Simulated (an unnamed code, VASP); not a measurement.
# As (black arsenene bilayer, AB): VASP beside the unnamed code

Wanted: the spread between two codes on one cell, functional and k mesh. Of the first pair: The structure shown is the start of the unnamed-code relaxation below; VASP solves that cell, so the two are compared at the walk's first step.

Method: plane waves, with VASP 6.6.1 beside it; PBE with D3(BJ), in the unnamed code.

## 1. Starting point

The cell holds 8 atoms: 8 As. Its edges and angles: a = 4.750 Å, b = 3.680 Å, c = 46.960 Å, α = 90.0°, β = 90.0°, γ = 90.0°. Vacuum lies along c.

## 2. The unnamed code: relaxation, PBE with D3(BJ)

The unnamed code runs on its default PAW (the set named soft_2) files.

The two programs are compared at the cell with which this relaxation starts, whose forces are those of its first step.

input.yaml reads:

```yaml
crystal:
  lattice:
    - [4.75, 0.0, 0.0]
    - [0.0, 3.68, 0.0]
    - [0.0, 0.0, 46.9599999997]
  atoms:
    - { symbol: As, position: [0.09, 0.0, 0.4152470187] }
    - { symbol: As, position: [0.41, 0.5, 0.4173764906] }
    - { symbol: As, position: [0.91, 0.0, 0.4680579217] }
    - { symbol: As, position: [0.59, 0.5, 0.4659284497] }
    - { symbol: As, position: [0.09, 0.5, 0.5319420783] }
    - { symbol: As, position: [0.41, 0.0, 0.5340715503] }
    - { symbol: As, position: [0.91, 0.5, 0.5847529813] }
    - { symbol: As, position: [0.59, 0.0, 0.5826235094] }
  periodic: [true, true, false]
kpoints:
  mp_grid: { grid: [8, 8, 1] }
hamiltonian:
  xc: pbe
  dispersion: d3bj
scf:
  occupations: { method: fermi_dirac, width: 0.05 }
  convergence: { dr2_threshold: 1.0e-09 }
relax:
  f_tol: 0.004
  max_steps: 90
  cell: {}
output:
  write_potential: true
  write_density: true
  volumetric_format: npy
```

Started as:

```
$ dft run input.yaml --threads 4 --pin off --max-ram 16384MiB --backend cpu --events-out ev --progress --plain --runs-dir out
```

Numbers of over 12 decimals in the logs are rounded to 6 here.

Output:

```text
Warning: relax.cell: scf.convergence.dr2_threshold = 1e-9 eV is looser than the 2.48014642685e-10 eV advised for a relaxation that steers and ends on the stress (1e-10 eV for each atom of the cell: 8, times the square of relax.cell.stress_2d_tol = 0.05 N/m over 18.0 Å (the atoms' height at the walk's start and 5 Å past either face), 2.784e-2 GPa, over a crystal's default 0.05). What an SCF threshold leaves in a stress goes as its square root, and in the free energy as the threshold itself, and one threshold admits the most on a small cell: [figures from the program's tests cut] Set scf.convergence.dr2_threshold to 2.48014642685e-10 eV or tighter. [rest of the remark cut]
Engine: dft, aarch64-unknown-linux-gnu
Pseudopotentials: kind: paw
Pseudopotential: As, paw, valence charge 15, recommended cutoff 420 eV (normal), As.paw
Functional definition: PBE
  parameter kappa = 0.804
  parameter beta = 0.066725
  exchange = pbe_x(kappa = kappa, mu = beta*pi^2/3)
  correlation = pbe_c(beta = beta)
Crystal: 8 atoms, lattice volume = 820.861 Å³
Basis set: ecut = 420 eV, 15891 PW (Γ), exchange–correlation on 64×50×640 points (8 copies of the dense FFT grid, shifted against one another)
Bands: 72, of which v1, the nominal top of the filled ones, is band 60 counted from 1 (59 counted from 0)
Symmetry: 4 space group operations
Space group: P21/m (ITA 11), of the structure as read, at distance tolerance 9.4e-5 Å
k-points: 25 of 64
Non-local potential: As, projectors of the file, l = 0: 2, l = 1: 2, l = 2: 3, l = 3: 1
PAW form: soft (Blöchl's): semilocal exchange-correlation on the pseudo side does not see the compensation charge
PAW one-centre angular grid: As, 590 points (default); XC on 64 Gauss nodes
Initial density: superposition of atomic densities (neutral atoms: chi_scale 0, normalization atom), corrected by the library's trained network
Initial wavefunctions: pseudopotential atomic-orbital guess
Functional: x = pbe(κ = 0.804, μ = 0.219515), c = pbe(β = 0.066725)
SCF iter   1: F=—  HF=-38850.615412 eV  |F-HF|=—  |Δ(HF+E_count)|=         —  Δρ=9.11e-4  dr2=2.86e-2  ethr=1.77e-3  ⟨swp⟩=9.7  Hψ=8122  notcnv=0  defer=24
preconditioner: auto → LDOS  [insulator: Δε(μ)=0.279 eV  Ē_g=9.166 eV  σ=0.050 eV  W_gap=0.88  n_scr=104 (ndim 8)  ℏωp=8.2 eV  f_vac=0.750  D(μ)=0.13/eV (n_scr^D=2)  ε∞_Penn≈1.8  β→1.0]
SCF iter   2: F=—  HF=-38850.629473 eV  |F-HF|=—  |Δ(HF+E_count)|=   1.41e-2  Δρ=1.28e-3  dr2=1.77e-1  ethr=2.39e-5  ⟨swp⟩=5.0  Hψ=5077  notcnv=0  defer=97
SCF iter   3: F=—  HF=-38850.609235 eV  |F-HF|=—  |Δ(HF+E_count)|=   2.02e-2  Δρ=2.93e-4  dr2=6.95e-3  ethr=2.39e-5  ⟨swp⟩=3.1  Hψ=2403  notcnv=0  defer=97
SCF iter   4: F=—  HF=-38850.608517 eV  |F-HF|=—  |Δ(HF+E_count)|=   7.18e-4  Δρ=1.09e-4  dr2=3.54e-4  ethr=5.79e-6  ⟨swp⟩=3.0  Hψ=2295  notcnv=0  defer=97
SCF iter   5: F=—  HF=-38850.608446 eV  |F-HF|=—  |Δ(HF+E_count)|=   7.11e-5  Δρ=2.45e-5  dr2=3.96e-6  ethr=2.95e-7  ⟨swp⟩=3.0  Hψ=2500  notcnv=0  defer=97
SCF iter   6: F=—  HF=-38850.608436 eV  |F-HF|=—  |Δ(HF+E_count)|=   1.02e-5  Δρ=9.73e-6  dr2=8.80e-7  ethr=3.30e-9  ⟨swp⟩=3.0  Hψ=3825  notcnv=0  defer=97
SCF iter   7: F=—  HF=-38850.608437 eV  |F-HF|=—  |Δ(HF+E_count)|=   1.09e-6  Δρ=3.34e-6  dr2=2.28e-7  ethr=7.33e-10  ⟨swp⟩=4.0  Hψ=4025  notcnv=0  defer=97
SCF iter   8: F=—  HF=-38850.608437 eV  |F-HF|=—  |Δ(HF+E_count)|=   3.51e-8  Δρ=7.70e-7  dr2=4.47e-9  ethr=1.90e-10  ⟨swp⟩=3.7  Hψ=3626  notcnv=0  defer=97
SCF iter   9: F=-38850.608437 eV  HF=-38850.608437 eV  |F-HF|=3.70e-9  |Δ(HF+E_count)|=   1.83e-8  Δρ=2.56e-7  dr2=3.76e-10  ethr=1.00e-12  ⟨swp⟩=11.4  Hψ=12452  notcnv=0
SCF 1 converged in 9 iterations: F = -38850.608437 eV  dr2 = 3.76e-10
  greatest PAW one-centre occupation: 0.999 electrons in one spin orbital (limit 2), on the As atom at site 4 (counted from 0), in its partial waves of l = 2
relax step   1: F+E_penalty+E_count = -38850.60843721 eV  Δ(F+E_penalty+E_count) = +0.000e0 eV  max|allowed force component| = 1.655e0 eV/Å  Δτ_max = 0.0000 Å  P = +4.497 N/m  Ω = 820.861 Å³  fix = [c, alpha, beta]  reactions: c +0.000 N/m; beta +0.000 N/m/rad  (9 SCF iters, accepted)
Crystal: 8 atoms, lattice volume = 794.781 Å³
Basis set: ecut = 420 eV, 15373 PW (Γ), exchange–correlation on 64×50×640 points (8 copies of the dense FFT grid, shifted against one another)
Initial density: handed on by an earlier stage of this run
Initial wavefunctions: those handed on with the density
[...]
basis re-selected at this cell: Δ(F+E_penalty+E_count) = +1.295e-3 eV, ΔP = -0.005 N/m vs the last step (what re-selecting the basis moved, of the pressure what is left beyond the Pulay correction that the steps carried, after the strain that the cell walked since its last selection, with what the two solves' SCF thresholds leave and, on support functions, any second-order correction that the steps lacked; it is no measure of the basis error at this ecutwfc). The dense FFT grid was sized anew with the basis: this SCF ran on 30×25×320 points, the steps before it on 32×25×320, so part of this shift can come from that change (see relax.cell in the input reference). [rest of the remark cut]
WARN: The output density's exchange-correlation potential varies sharply where the density is thin. Do not read a vacuum level from v_tot or v_xc, or from such a field of the output density. On a cell that repeats whose density bears no net charge and no dipole along the vacuum's axis use v_es (v_loc + v_h of the components); under efield.dipole_correction with no amplitude use v_es + v_field, which holds any externa [...]
SCF converged after 8 iterations
an eigenvalue changed by more than its tolerance at an iteration that met the thresholds in force, so the SCF went on 2 times, its first undamped step at iteration 7: the last check found none over its tolerance
Free energy (F): -38851.404552 eV
Harris-Foulkes:  -38851.404552 eV  (|F-HF|=1.16e-10)
Internal energy: -38851.399126 eV  (E = F + TS)
E sigma→0 (E₀):  -38851.401839 eV
Entropy (-TS):   -0.005426 eV (-0.678 meV/atom)
Fermi energy:    -4.102617 eV
--- Per-component energies (eV) ---
  E_band       = -3628.272873
  E_kinetic    = 819.843785
  E_local      = -674799.994767  (includes V_loc(G=0)·N_el)
  E_nonlocal   = -5365.465265
  E_hartree    = 337243.241464
  E_xc         = -633.066552
  E_vxc        = -632.506352  (∫ρ·V_xc dr)
  E_paw        = -14677.064770  (= ΣΔE_a)
  E_vpaw       = 1863.367139  (= ΣTr[D̂ρ^β])
  E_aug_tail   = 0.000057  (compensation charges beyond the density's cutoff)
  E_ewald      = 318563.761547
  E_disp       = -2.654624  (pairwise vdW)
  E_smearing   = -0.005426  (= −TS)
  E_closure    = 0.000000  (closes the sum)
  Σ components = -38851.404552   (vs F -38851.404552, Δ=0.00e0)
--- Forces (eV/Å), atoms counted from 1 ---
  atom   1  As     0.00067260    -0.00000000     0.00031672
  atom   2  As     0.00022171     0.00000000    -0.00028817
  atom   3  As     0.00033213     0.00000000     0.00048173
  atom   4  As    -0.00010333    -0.00000000     0.00014749
  atom   5  As    -0.00033213    -0.00000000    -0.00048173
  atom   6  As     0.00010333     0.00000000    -0.00014749
  atom   7  As    -0.00067260     0.00000000    -0.00031672
  atom   8  As    -0.00022171    -0.00000000     0.00028817
  max |Σ_I F_I| component: 1.36e-19 eV/Å
--- 2D stress c σ (N/m, compression-positive) ---
       -0.011065      -0.000000       0.000000
       -0.000000       0.001289       0.000000
        0.000000       0.000000      -0.000000
  P = ½ c Tr σ = -0.0049 N/m
--- Band table (eV; the first three rows and the last of 25) ---
  k-point 0: bands = [... 56 lower, -6.1442, -5.7848, -4.8871, -4.3387, -4.1165, -2.6895, -2.4444, -2.4031, ... 8 higher]
  k-point 1: bands = [... 56 lower, -6.2626, -6.2348, -4.8765, -4.4891, -3.9803, -2.6182, -1.9052, -1.6817, ... 8 higher]
  k-point 2: bands = [... 56 lower, -6.0170, -5.9945, -5.1495, -5.1300, -3.6263, -3.3765, -2.9187, -2.1068, ... 8 higher]
  k-point 24: bands = [... 56 lower, -6.2179, -6.2179, -6.2060, -6.2060, -1.8667, -1.8667, -1.8536, -1.8536, ... 8 higher]
  the weakly bound empty levels are not read free of the cell's end (no_gap_told)
--- Relaxed structure (9 steps of the walk, 7 accepted, 1 SCFs on fresh bases) ---
  F+E_penalty+E_count = -38851.40455161 eV   max|allowed force component| = 6.726e-4 eV/Å   (the final SCF, on the basis selected at the relaxed cell)
  cell:  # Å, volume = 767.9518 Å³
    - [4.392065, 0.0, 0]
    - [0.0, 3.723378, 0.0]
    - [0, 0.0, 46.9599999997]
  atoms:
    - { symbol: As, position: [0.057411, 0.0, 0.416726] }
    - { symbol: As, position: [0.439799, 0.5, 0.416704] }
    - { symbol: As, position: [0.939512, 0.0, 0.468327] }
    - { symbol: As, position: [0.557822, 0.5, 0.468301] }
    - { symbol: As, position: [0.060488, 0.5, 0.531673] }
    - { symbol: As, position: [0.442178, 0.0, 0.531699] }
    - { symbol: As, position: [0.942589, 0.5, 0.583274] }
    - { symbol: As, position: [0.560201, 0.0, 0.583296] }
```

Elapsed: 3.7 min, on 4 threads of Arm Neoverse V2, shared host; peak memory 2.1 GiB.

## 3. VASP: single point, PBE with D3(BJ), start cell, pair 1

The same cell, functional, mesh and smearing now go to VASP, with its own data sets.

Lines of VASP's logs that name or quote its potential files are left out.

INCAR reads:

```
SYSTEM = As
PREC = Accurate
ENCUT = 400
EDIFF = 1E-06
NELM = 120
ISMEAR = -1
SIGMA = 0.05
LREAL = .FALSE.
ALGO = Normal
GGA = PE
IVDW = 12
NBANDS = 28
LORBIT = 11
LWAVE = .FALSE.
LCHARG = .FALSE.
ISIF = 2
LDIPOL = .TRUE.
IDIPOL = 3
DIPOL = 0.5 0.5 0.5
LVHAR = .TRUE.
LASPH = .TRUE.
GGA_COMPAT = .FALSE.
NELMDL = -8
KPAR = 2
```

POSCAR reads:

```
As
1.0
    4.7500000000      0.0000000000      0.0000000000
    0.0000000000      3.6800000000      0.0000000000
    0.0000000000      0.0000000000     46.9600000000
As
8
Direct
    0.0900000000      0.0000000000      0.4152470187
    0.4100000000      0.5000000000      0.4173764906
    0.9100000000      0.0000000000      0.4680579216
    0.5900000000      0.5000000000      0.4659284497
    0.0900000000      0.5000000000      0.5319420784
    0.4100000000      0.0000000000      0.5340715503
    0.9100000000      0.5000000000      0.5847529813
    0.5900000000      0.0000000000      0.5826235094
```

KPOINTS reads:

```
Automatic mesh
0
Gamma
8 8 1
0 0 0
```

Potentials, in the order of the species: As (PBE family, release 64).

Started as:

```
$ mpirun -np 2 vasp_std
```

Output:

```text
[banner, memory and clock lines left out]
running    2 mpi-ranks, on    1 nodes
 distrk:  each k-point on    1 cores,    2 groups
 distr:  one band on    1 cores,    1 groups

 POSCAR found type information on POSCAR As
 POSCAR found :  1 types and       8 ions
 LDA part: xc-table for (Slater+PW92), standard interpolation
 POSCAR, INCAR and KPOINTS ok, starting setup
 FFT: planning ... GRIDC
 FFT: planning ... GRID_SOFT
 FFT: planning ... GRID
 WAVECAR not read
 entering main loop
       N       E                     dE             d eps       ncg     rms          rms(c)
DAV:   1     0.281746012553E+03    0.28175E+03   -0.10199E+04  1400   0.788E+02
DAV:   2     0.487945758251E+01   -0.27687E+03   -0.26845E+03  2216   0.165E+02
DAV:   3    -0.353211485149E+02   -0.40201E+02   -0.39981E+02  1696   0.708E+01
DAV:   4    -0.365926291355E+02   -0.12715E+01   -0.12666E+01  1844   0.158E+01
DAV:   5    -0.366196826323E+02   -0.27053E-01   -0.27029E-01  1992   0.205E+00
DAV:   6    -0.366204292052E+02   -0.74657E-03   -0.74649E-03  1960   0.343E-01
DAV:   7    -0.366204572979E+02   -0.28093E-04   -0.28092E-04  1984   0.542E-02
DAV:   8    -0.366204584359E+02   -0.11380E-05   -0.11377E-05  1624   0.976E-03    0.729E+00
DAV:   9    -0.364521903072E+02    0.16827E+00   -0.10638E-01  1540   0.142E+00    0.442E+00
DAV:  10    -0.363751517598E+02    0.77039E-01   -0.22042E-01  1636   0.198E+00    0.286E-01
DAV:  11    -0.363739212196E+02    0.12305E-02   -0.13203E-02  1596   0.553E-01    0.172E-01
DAV:  12    -0.363738371418E+02    0.84078E-04   -0.25307E-03  1832   0.196E-01    0.575E-02
DAV:  13    -0.363737247704E+02    0.11237E-03   -0.17234E-04  1836   0.620E-02    0.316E-02
DAV:  14    -0.363736459940E+02    0.78776E-04   -0.15976E-04  1748   0.483E-02    0.143E-02
[...]
DAV:  19    -0.363741270740E+02   -0.36645E-04   -0.60732E-07  1280   0.304E-03    0.118E-03
DAV:  20    -0.363741520735E+02   -0.25000E-04   -0.46705E-07  1232   0.194E-03    0.685E-04
DAV:  21    -0.363741703168E+02   -0.18243E-04   -0.69754E-07  1256   0.195E-03    0.422E-04
DAV:  22    -0.363741764107E+02   -0.60939E-05   -0.15748E-07  1156   0.927E-04    0.237E-04
DAV:  23    -0.363741815153E+02   -0.51046E-05   -0.10971E-07   972   0.666E-04    0.134E-04
DAV:  24    -0.363741845357E+02   -0.30204E-05   -0.79947E-08  1100   0.517E-04    0.112E-04
DAV:  25    -0.363741859075E+02   -0.13718E-05   -0.24084E-08   904   0.304E-04    0.524E-05
DAV:  26    -0.363741867014E+02   -0.79388E-06   -0.11470E-08   860   0.214E-04
   1 F= -.38825610E+02 E0= -.38824730E+02  d E =-.175920E-02
```

Parts of OUTCAR (step 3):

```text
ion  position               nearest neighbor table
   1  0.090  0.000  0.415-   2 2.39   2 2.39   3 2.62
   2  0.410  0.500  0.417-   1 2.39   1 2.39   4 2.44
   3  0.910  0.000  0.468-   4 2.39   4 2.39   1 2.62
   4  0.590  0.500  0.466-   3 2.39   3 2.39   2 2.44
   5  0.090  0.500  0.532-   6 2.39   6 2.39   7 2.62
   6  0.410  0.000  0.534-   5 2.39   5 2.39   8 2.44
   7  0.910  0.500  0.585-   8 2.39   8 2.39   5 2.62
   8  0.590  0.000  0.583-   7 2.39   7 2.39   6 2.44

  LATTYP: Found a simple orthorhombic cell.
 ALAT       =     3.6800000000
 B/A-ratio  =     1.2907608696
 C/A-ratio  =    12.7608695652

 Subroutine GETGRP returns: Found  4 space group operations
 (whereof  2 operations were pure point group operations)

The static configuration has the point symmetry C_1h.
 The point group associated with its full space group is C_2h.

 Found     25 irreducible k-points:

   k-points           NKPTS =     25   k-points in BZ     NKDIM =     25   number of bands    NBANDS=     28

   dimension x,y,z NGX =    32 NGY =   24 NGZ =  320
   dimension x,y,z NGXF=    64 NGYF=   48 NGZF=  640

   ENCUT  =  400.0 eV  29.40 Ry    5.42 a.u.   7.75  6.00 76.58*2*pi/ulx,y,z

   NELECT =      40.0000    total number of electrons

 k-points in reciprocal lattice and weights: Automatic mesh
   0.00000000  0.00000000  0.00000000       0.016
   0.12500000  0.00000000  0.00000000       0.031
   0.25000000  0.00000000  0.00000000       0.031
   0.37500000  0.00000000  0.00000000       0.031
   0.50000000  0.00000000  0.00000000       0.016
   0.00000000  0.12500000  0.00000000       0.031
   0.12500000  0.12500000  0.00000000       0.062
   0.25000000  0.12500000  0.00000000       0.062
   0.37500000  0.12500000  0.00000000       0.062
[...]
0.37500000  0.50000000  0.00000000       0.031
   0.50000000  0.50000000  0.00000000       0.016

 dipolmoment           0.000000      0.000000     -0.000000 electrons x Angstroem

 average (electrostatic) potential at core
       1 -57.5631       2 -57.4726       3 -57.6146       4 -57.5201       5 -57.6146
       6 -57.5201       7 -57.5631       8 -57.4726

 E-fermi :  -2.1888

 k-point     1 :       0.0000    0.0000    0.0000
  band No.  band energies     occupation
    ...
     16      -4.5996      2.00000
     17      -4.2920      2.00000
     18      -3.8438      2.00000
     19      -2.8315      1.99999
     20      -2.2990      1.80133
     21      -2.0291      0.07878
     22      -1.5691      0.00001
     23      -1.3993      0.00000
     24      -1.3622      0.00000
     25      -0.8588      0.00000
    ...

 k-point     2 :       0.1250    0.0000    0.0000
  band No.  band energies     occupation
    ...
     16      -4.6374      2.00000
     17      -4.0576      2.00000
     18      -3.7091      2.00000
     19      -3.2821      2.00000
     20      -2.7204      1.99995
     21      -1.7754      0.00051
     22      -1.3585      0.00000
     23      -1.1702      0.00000
     24      -1.1153      0.00000
     25      -1.0369      0.00000
    ...

 k-point     3 :       0.2500    0.0000    0.0000
  band No.  band energies     occupation
    ...
     16      -4.7613      2.00000
     17      -4.4148      2.00000
     18      -3.5240      2.00000
     19      -3.2597      2.00000
     20      -2.9226      2.00000
     21      -1.6665      0.00006
     22      -1.4871      0.00000
     23      -1.4371      0.00000
     24      -1.2525      0.00000
     25      -0.6769      0.00000
    ...

 Edisp (eV)   -2.45142

  Total       6.98429     3.92542    -0.28384     0.00000     0.00000     0.66903
  in kB      13.63212     7.66173    -0.55400     0.00000     0.00000     1.30583
  external pressure =        6.91 kB  Pullay stress =        0.00 kB

  energy-cutoff  :      400.00
  volume of cell :      820.86
      direct lattice vectors                 reciprocal lattice vectors
     4.750000000  0.000000000  0.000000000     0.210526316  0.000000000  0.000000000
     0.000000000  3.680000000  0.000000000     0.000000000  0.271739130  0.000000000
     0.000000000  0.000000000 46.960000000     0.000000000  0.000000000  0.021294719

 POSITION                                       TOTAL-FORCE (eV/Angst)
 -----------------------------------------------------------------------------------
      0.42750      0.00000     19.50000        -1.652630      0.000000      0.639312
      1.94750      1.84000     19.60000         1.673096      0.000000     -0.741454
      4.32250      0.00000     21.98000         1.667438      0.000000     -0.550720
      2.80250      1.84000     21.88000        -1.718620      0.000000      0.804126
      0.42750      1.84000     24.98000        -1.667438      0.000000      0.550720
      1.94750      0.00000     25.08000         1.718620      0.000000     -0.804126
      4.32250      1.84000     27.46000         1.652630      0.000000     -0.639312
      2.80250      0.00000     27.36000        -1.673096      0.000000      0.741454
 -----------------------------------------------------------------------------------
    total drift:                               -0.000000      0.000000      0.000000

  FREE ENERGIE OF THE ION-ELECTRON SYSTEM (eV)
  ---------------------------------------------------
  free  energy   TOTEN  =       -38.8256096156 eV

  energy  without entropy=      -38.8238504187  energy(sigma->0) =      -38.82473002

 vacuum level on the upper side and lower side of the slab         2.024         2.024

 total charge
# of ion       s       p       d       tot
------------------------------------------
    1        1.289   1.400   0.047   2.736
    2        1.275   1.450   0.053   2.778
    3        1.291   1.393   0.049   2.734
    4        1.277   1.444   0.054   2.776
    5        1.291   1.393   0.049   2.734
    6        1.277   1.444   0.054   2.776
    7        1.289   1.400   0.047   2.736
    8        1.275   1.450   0.053   2.778
--------------------------------------------------
tot         10.264  11.376   0.407  22.047

[... 3 further parts left out ...]
```

[end of part 1 of 2]

[Lines on the potential files, build, host, timing and source positions are cut from VASP's logs without a mark.]

[Logs are printed without paths, hosts, clocks, repeated set-up lines and the standing remarks that a program may print on its own settings, such as how far it seeks lower states.]

[Hosts, paths, dates, database ids (printed as entryN), source tags and the programs' standing remarks are cut or masked in the printed files.]

[VASP runs that did not converge can be left out without a line of their own.]
